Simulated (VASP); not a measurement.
The level is PBE GGA with VASP's PBE PAW potentials (set 64) (plane waves; VASP).

VASP ran on this input.

File KPOINTS:
```
Automatic mesh
0
Gamma
5 5 1
0.5 0.5 0.5
```

POSCAR:
```
Tb
1
    3.6727820000     0.0000000000     0.0000000000
   -1.8363910000     3.1807230000     0.0000000000
    0.0000000000     0.0000000000    17.8242830000
Tb
6
Direct
  0.6666670000   0.3333330000   0.9172400000
  0.3333330000   0.6666670000   0.0827600000
  0.3333330000   0.6666670000   0.4172400000
  0.6666670000   0.3333330000   0.5827600000
  0.0000000000   0.0000000000   0.2500000000
  0.0000000000   0.0000000000   0.7500000000
```

INCAR:
```
SYSTEM = Tb
PREC = Accurate; ENCUT = 300; LREAL = .FALSE.
LASPH = .TRUE.
EDIFF = 1E-6; NELM = 100; ALGO = Normal
LMAXMIX = 6
ISMEAR = 0; SIGMA = 0.2
GGA = PE
ISPIN = 2
ISIF = 2
LWAVE = .FALSE.; LCHARG = .FALSE.; LORBIT = 11
```

POTCAR, in this order: Tb (PBE.64 set). Program: vasp_std. The INCAR's line for the spin-polarised start is left out here.

Output of the run:

**OSZICAR**
```
...
DAV:  12    -0.661722349082E+02   -0.61930E+01   -0.13006E+01  4176   0.403E+01    0.808E+01
DAV:  13    -0.724318159918E+02   -0.62596E+01   -0.21214E+01  4034   0.311E+01    0.748E+01
DAV:  14    -0.680300448580E+02    0.44018E+01   -0.38734E+00  4902   0.118E+01    0.637E+01
DAV:  15    -0.697741868944E+02   -0.17441E+01   -0.69435E+00  4154   0.134E+01    0.887E+01
DAV:  16    -0.646053244173E+02    0.51689E+01   -0.25838E+00  4782   0.930E+00    0.485E+01
DAV:  17    -0.652704628931E+02   -0.66514E+00   -0.82032E-01  5476   0.285E+00    0.453E+01
DAV:  18    -0.660544405990E+02   -0.78398E+00   -0.22066E-01  5166   0.233E+00    0.421E+01
DAV:  19    -0.676282429362E+02   -0.15738E+01   -0.35813E-01  4846   0.570E+00    0.415E+01
DAV:  20    -0.696434120372E+02   -0.20152E+01   -0.72684E-01  4980   0.557E+00    0.522E+01
DAV:  21    -0.696271763491E+02    0.16236E-01   -0.15813E-01  5256   0.360E+00    0.528E+01
DAV:  22    -0.691591186093E+02    0.46806E+00   -0.13713E-01  4912   0.481E+00    0.558E+01
DAV:  23    -0.692547165472E+02   -0.95598E-01   -0.15430E-01  4642   0.444E+00    0.634E+01
DAV:  24    -0.695641169012E+02   -0.30940E+00   -0.63368E-02  5516   0.159E+00    0.676E+01
DAV:  25    -0.696276930364E+02   -0.63576E-01   -0.20150E-02  5672   0.534E-01    0.683E+01
DAV:  26    -0.696263326352E+02    0.13604E-02   -0.31936E-03  5664   0.269E-01    0.684E+01
DAV:  27    -0.695947431512E+02    0.31589E-01   -0.42966E-04  5376   0.109E-01    0.684E+01
DAV:  28    -0.697326773344E+02   -0.13793E+00   -0.12157E-03  4972   0.374E-01    0.693E+01
DAV:  29    -0.700692550851E+02   -0.33658E+00   -0.57552E-03  4832   0.684E-01    0.717E+01
DAV:  30    -0.706206276729E+02   -0.55137E+00   -0.19721E-02  4810   0.125E+00    0.780E+01
DAV:  31    -0.700232613345E+02    0.59737E+00   -0.49645E-02  4704   0.211E+00    0.796E+01
DAV:  32    -0.697247555954E+02    0.29851E+00   -0.19285E-02  4584   0.130E+00    0.747E+01
DAV:  33    -0.697666402594E+02   -0.41885E-01   -0.36022E-03  4962   0.308E-01    0.751E+01
DAV:  34    -0.695820199485E+02    0.18462E+00   -0.15140E-03  5160   0.388E-01    0.749E+01
DAV:  35    -0.696792162773E+02   -0.97196E-01   -0.12244E-03  4956   0.311E-01    0.754E+01
DAV:  36    -0.699268246276E+02   -0.24761E+00   -0.52422E-03  5104   0.667E-01    0.778E+01
DAV:  37    -0.691369264654E+02    0.78990E+00   -0.47174E-02  4898   0.204E+00    0.720E+01
DAV:  38    -0.693886072672E+02   -0.25168E+00   -0.58969E-03  4604   0.702E-01    0.732E+01
DAV:  39    -0.692494738968E+02    0.13913E+00   -0.25342E-03  5102   0.350E-01    0.729E+01
DAV:  40    -0.679038343099E+02    0.13456E+01   -0.11855E-01  4624   0.296E+00    0.659E+01
DAV:  41    -0.652053149534E+02    0.26985E+01   -0.54437E-01  4768   0.646E+00    0.498E+01
DAV:  42    -0.643711408626E+02    0.83417E+00   -0.26603E-01  5304   0.242E+00    0.443E+01
DAV:  43    -0.644420335477E+02   -0.70893E-01   -0.10358E-01  5278   0.883E-01    0.427E+01
DAV:  44    -0.643957747540E+02    0.46259E-01   -0.65060E-03  5448   0.450E-01    0.423E+01
DAV:  45    -0.643573343374E+02    0.38440E-01   -0.18031E-03  5800   0.200E-01    0.421E+01
DAV:  46    -0.644432089281E+02   -0.85875E-01   -0.10440E-03  4978   0.322E-01    0.421E+01
DAV:  47    -0.646442440303E+02   -0.20104E+00   -0.46338E-03  4484   0.625E-01    0.421E+01
DAV:  48    -0.644063076360E+02    0.23794E+00   -0.46164E-03  4590   0.532E-01    0.416E+01
DAV:  49    -0.638307446892E+02    0.57556E+00   -0.24178E-02  4990   0.113E+00    0.398E+01
DAV:  50    -0.634814921601E+02    0.34925E+00   -0.15986E-02  5122   0.755E-01    0.387E+01
DAV:  51    -0.553405936708E+02    0.81409E+01   -0.71131E+00  4530   0.214E+01    0.387E+01
DAV:  52    -0.563338945243E+02   -0.99330E+00   -0.29945E+00  4824   0.733E+00    0.288E+01
DAV:  53    -0.564156299027E+02   -0.81735E-01   -0.37512E-01  5352   0.163E+00    0.268E+01
DAV:  54    -0.564487564270E+02   -0.33127E-01   -0.17505E-02  5256   0.399E-01    0.270E+01
DAV:  55    -0.564397559832E+02    0.90004E-02   -0.17285E-03  5176   0.150E-01    0.268E+01
DAV:  56    -0.562818900364E+02    0.15787E+00   -0.18000E-01  3802   0.282E+00    0.284E+01
DAV:  57    -0.569469922641E+02   -0.66510E+00   -0.60845E-02  4416   0.182E+00    0.277E+01
DAV:  58    -0.583954436983E+02   -0.14485E+01   -0.25644E-01  4198   0.370E+00    0.283E+01
DAV:  59    -0.582435755819E+02    0.15187E+00   -0.13158E-01  4494   0.345E+00    0.290E+01
DAV:  60    -0.580716547059E+02    0.17192E+00   -0.28851E-02  5202   0.148E+00    0.295E+01
DAV:  61    -0.576213613359E+02    0.45029E+00   -0.27971E-02  4570   0.194E+00    0.296E+01
DAV:  62    -0.574375300151E+02    0.18383E+00   -0.27913E-02  4848   0.163E+00    0.296E+01
DAV:  63    -0.567077752020E+02    0.72975E+00   -0.61368E-02  4440   0.185E+00    0.295E+01
DAV:  64    -0.563104426842E+02    0.39733E+00   -0.47940E-02  4624   0.117E+00    0.303E+01
DAV:  65    -0.565756047421E+02   -0.26516E+00   -0.19218E-02  4352   0.963E-01    0.312E+01
DAV:  66    -0.558655928418E+02    0.71001E+00   -0.57799E-02  3932   0.196E+00    0.295E+01
DAV:  67    -0.555296268244E+02    0.33597E+00   -0.47863E-02  4400   0.155E+00    0.278E+01
DAV:  68    -0.549071197261E+02    0.62251E+00   -0.14475E-01  4086   0.226E+00    0.276E+01
DAV:  69    -0.548857172271E+02    0.21402E-01   -0.91006E-02  5242   0.929E-01    0.305E+01
DAV:  70    -0.548776656323E+02    0.80516E-02   -0.61903E-02  4840   0.134E+00    0.358E+01
DAV:  71    -0.563295072800E+02   -0.14518E+01   -0.29948E+00  4450   0.503E+00    0.808E+01
DAV:  72    -0.560488193352E+02    0.28069E+00   -0.44944E-01  4940   0.253E+00    0.795E+01
DAV:  73    -0.554138718182E+02    0.63495E+00   -0.12682E-01  4814   0.121E+00    0.742E+01
DAV:  74    -0.550781951443E+02    0.33568E+00   -0.18537E-01  4956   0.979E-01    0.687E+01
DAV:  75    -0.555178471660E+02   -0.43965E+00   -0.56741E-02  4762   0.131E+00    0.723E+01
DAV:  76    -0.572367305101E+02   -0.17189E+01   -0.87792E-01  3982   0.331E+00    0.904E+01
DAV:  77    -0.565956636189E+02    0.64107E+00   -0.11917E-01  4620   0.197E+00    0.885E+01
DAV:  78    -0.559622165980E+02    0.63345E+00   -0.74437E-02  4504   0.129E+00    0.836E+01
DAV:  79    -0.562589996044E+02   -0.29678E+00   -0.75468E-02  4168   0.115E+00    0.857E+01
DAV:  80    -0.568605352513E+02   -0.60154E+00   -0.25154E-01  3926   0.144E+00    0.913E+01
DAV:  81    -0.692646626160E+02   -0.12404E+02   -0.91263E+00  4352   0.155E+01    0.110E+02
DAV:  82    -0.593942342469E+02    0.98704E+01   -0.20338E+00  4164   0.913E+00    0.898E+01
DAV:  83    -0.576180708178E+02    0.17762E+01   -0.24370E+00  4578   0.487E+00    0.720E+01
DAV:  84    -0.566904430416E+02    0.92763E+00   -0.49669E-01  5368   0.288E+00    0.566E+01
DAV:  85    -0.576846530536E+02   -0.99421E+00   -0.67496E-01  4256   0.393E+00    0.553E+01
DAV:  86    -0.584721322735E+02   -0.78748E+00   -0.11021E+00  4176   0.458E+00    0.533E+01
DAV:  87    -0.596432666253E+02   -0.11711E+01   -0.63490E-01  4202   0.315E+00    0.587E+01
DAV:  88    -0.597084134092E+02   -0.65147E-01   -0.35593E-01  4582   0.259E+00    0.624E+01
DAV:  89    -0.593957154917E+02    0.31270E+00   -0.26568E-01  4564   0.224E+00    0.673E+01
DAV:  90    -0.596148922804E+02   -0.21918E+00   -0.95859E-02  4982   0.136E+00    0.684E+01
DAV:  91    -0.629392900020E+02   -0.33244E+01   -0.55315E-01  4374   0.666E+00    0.762E+01
DAV:  92    -0.640789529700E+02   -0.11397E+01   -0.26367E-01  4676   0.224E+00    0.826E+01
DAV:  93    -0.630368143172E+02    0.10421E+01   -0.81932E-02  4518   0.166E+00    0.790E+01
DAV:  94    -0.601291260143E+02    0.29077E+01   -0.85416E-01  4300   0.315E+00    0.700E+01
DAV:  95    -0.595395592290E+02    0.58957E+00   -0.76281E-02  4860   0.130E+00    0.669E+01
DAV:  96    -0.628149467317E+02   -0.32754E+01   -0.71053E-01  4132   0.752E+00    0.784E+01
DAV:  97    -0.621283243840E+02    0.68662E+00   -0.28682E-01  5004   0.241E+00    0.793E+01
DAV:  98    -0.609920063208E+02    0.11363E+01   -0.58767E-01  4446   0.210E+00    0.729E+01
DAV:  99    -0.605175496890E+02    0.47446E+00   -0.32133E-01  4494   0.179E+00    0.658E+01
DAV: 100    -0.614845204624E+02   -0.96697E+00   -0.17346E-01  4652   0.219E+00
   1 F= -.61484520E+02 E0= -.61219104E+02  d E =-.530833E+00  mag=    37.9097
```

OUTCAR:
```
------------------------ aborting loop EDIFF was not reached (unconverged)  ----------------------------
  FORCE on cell =-STRESS in cart. coord.  units (eV):
  Direction    XX          YY          ZZ          XY          YZ          ZX
  --------------------------------------------------------------------------------------
  Total      295.3604976    295.3605878    -78.7295410      0.0000000      0.0000000      0.0000000
  in kB     2272.6362199   2272.6369136   -605.7804205      0.0000000      0.0000000      0.0000000
  external PRESSURE =    1313.1642377 kB  Pullay stress =       0.0000000 kB
  volume of cell :      208.23
      direct lattice vectors                 reciprocal lattice vectors
     3.672782000  0.000000000  0.000000000     0.272273171  0.157196964  0.000000000
    -1.836391000  3.180723000  0.000000000     0.000000000  0.314393929  0.000000000
     0.000000000  0.000000000 17.824283000     0.000000000  0.000000000  0.056103238
 POSITION                                       TOTAL-FORCE (eV/Angst)
 -----------------------------------------------------------------------------------
      1.83639      1.06024     16.34915         0.000000      0.000000     -1.942487
     -0.00000      2.12048      1.47514         0.000000      0.000000      1.942487
     -0.00000      2.12048      7.43700        -0.000000     -0.000000     -1.942487
      1.83639      1.06024     10.38728         0.000000     -0.000000      1.942487
      0.00000      0.00000      4.45607         0.000000      0.000000      0.000000
      0.00000      0.00000     13.36821         0.000000      0.000000      0.000000
 -----------------------------------------------------------------------------------
    total drift:                                0.000000     -0.000000      0.000000
  FREE ENERGIE OF THE ION-ELECTRON SYSTEM (eV)
  ---------------------------------------------------
  free  energy   TOTEN  =       -61.4845204624 eV

  energy  without entropy=      -60.9536874176  energy(sigma->0) =      -61.21910394

 total charge

# of ion       s       p       d       f       tot
--------------------------------------------------
    1        2.076   5.564   0.329   7.067  15.035
    2        2.076   5.564   0.329   7.067  15.035
    3        2.076   5.564   0.329   7.067  15.035
    4        2.076   5.564   0.329   7.067  15.035
    5        2.078   5.556   0.370  11.809  19.813
    6        2.078   5.556   0.370  11.809  19.813
--------------------------------------------------
tot         12.458  33.369   2.055  51.884  99.766

 magnetization (x)

# of ion       s       p       d       f       tot
--------------------------------------------------
    1        0.002  -0.034   0.128   6.734   6.830
    2        0.002  -0.034   0.128   6.734   6.830
    3        0.002  -0.034   0.128   6.734   6.830
    4        0.002  -0.034   0.128   6.734   6.830
    5        0.004  -0.034   0.146   2.034   2.150
    6        0.004  -0.034   0.146   2.034   2.150
--------------------------------------------------
tot          0.019  -0.206   0.801  31.004  31.618
```
(Selected blocks of OUTCAR.)

### stdout
```
...
DAV:  81    -0.692646626160E+02   -0.12404E+02   -0.91263E+00  4352   0.155E+01    0.110E+02
DAV:  82    -0.593942342469E+02    0.98704E+01   -0.20338E+00  4164   0.913E+00    0.898E+01
DAV:  83    -0.576180708178E+02    0.17762E+01   -0.24370E+00  4578   0.487E+00    0.720E+01
DAV:  84    -0.566904430416E+02    0.92763E+00   -0.49669E-01  5368   0.288E+00    0.566E+01
DAV:  85    -0.576846530536E+02   -0.99421E+00   -0.67496E-01  4256   0.393E+00    0.553E+01
DAV:  86    -0.584721322735E+02   -0.78748E+00   -0.11021E+00  4176   0.458E+00    0.533E+01
DAV:  87    -0.596432666253E+02   -0.11711E+01   -0.63490E-01  4202   0.315E+00    0.587E+01
DAV:  88    -0.597084134092E+02   -0.65147E-01   -0.35593E-01  4582   0.259E+00    0.624E+01
DAV:  89    -0.593957154917E+02    0.31270E+00   -0.26568E-01  4564   0.224E+00    0.673E+01
DAV:  90    -0.596148922804E+02   -0.21918E+00   -0.95859E-02  4982   0.136E+00    0.684E+01
DAV:  91    -0.629392900020E+02   -0.33244E+01   -0.55315E-01  4374   0.666E+00    0.762E+01
DAV:  92    -0.640789529700E+02   -0.11397E+01   -0.26367E-01  4676   0.224E+00    0.826E+01
DAV:  93    -0.630368143172E+02    0.10421E+01   -0.81932E-02  4518   0.166E+00    0.790E+01
DAV:  94    -0.601291260143E+02    0.29077E+01   -0.85416E-01  4300   0.315E+00    0.700E+01
DAV:  95    -0.595395592290E+02    0.58957E+00   -0.76281E-02  4860   0.130E+00    0.669E+01
DAV:  96    -0.628149467317E+02   -0.32754E+01   -0.71053E-01  4132   0.752E+00    0.784E+01
DAV:  97    -0.621283243840E+02    0.68662E+00   -0.28682E-01  5004   0.241E+00    0.793E+01
DAV:  98    -0.609920063208E+02    0.11363E+01   -0.58767E-01  4446   0.210E+00    0.729E+01
DAV:  99    -0.605175496890E+02    0.47446E+00   -0.32133E-01  4494   0.179E+00    0.658E+01
DAV: 100    -0.614845204624E+02   -0.96697E+00   -0.17346E-01  4652   0.219E+00

 -----------------------------------------------------------------------------
|                                                                             |
|           W    W    AA    RRRRR   N    N  II  N    N   GGGG   !!!           |
|           W    W   A  A   R    R  NN   N  II  NN   N  G    G  !!!           |
|           W    W  A    A  R    R  N N  N  II  N N  N  G       !!!           |
|           W WW W  AAAAAA  RRRRR   N  N N  II  N  N N  G  GGG   !            |
|           WW  WW  A    A  R   R   N   NN  II  N   NN  G    G                |
|           W    W  A    A  R    R  N    N  II  N    N   GGGG   !!!           |
|                                                                             |
|     The electronic self-consistency was not achieved in the given           |
|     number of steps (NELM). The forces and other quantities evaluated       |
|     might not be reliable so examine the results carefully. If you find     |
|     spurious results, we suggest increasing NELM, if you were close to      |
|     convergence or switching to a different ALGO or adjusting the           |
|     density mixing parameters otherwise.                                    |
|                                                                             |
 -----------------------------------------------------------------------------

   1 F= -.61484520E+02 E0= -.61219104E+02  d E =-.530833E+00  mag=    37.9097
```

Convergence was not reached: after 100 steps the energy still moves by about 1 eV per step, and two of the six Tb atoms hold 11.8 f electrons against 7.1 on the others. The energy, forces, pressure and moments printed here belong to no self-consistent state and say nothing about Tb or about PBE's accuracy.

At this cut-off the stress carries a Pulay error, which pulls relaxed volumes low.  The run starts ferromagnetic, with 6 μB on each atom.

The structure comes from a computed database's Tb entry; how it stands against other phases isn't given here. The cell was not relaxed at this level. The k-mesh is coarse (spacing up to 0.40 per Å, 2π included), so the numbers may not be converged in it. The run is one of a series of settings (here a 5×5×1 mesh, where the base run has 6×6×1, both with the shift line 0.5 0.5 0.5), some of them coarse on purpose.
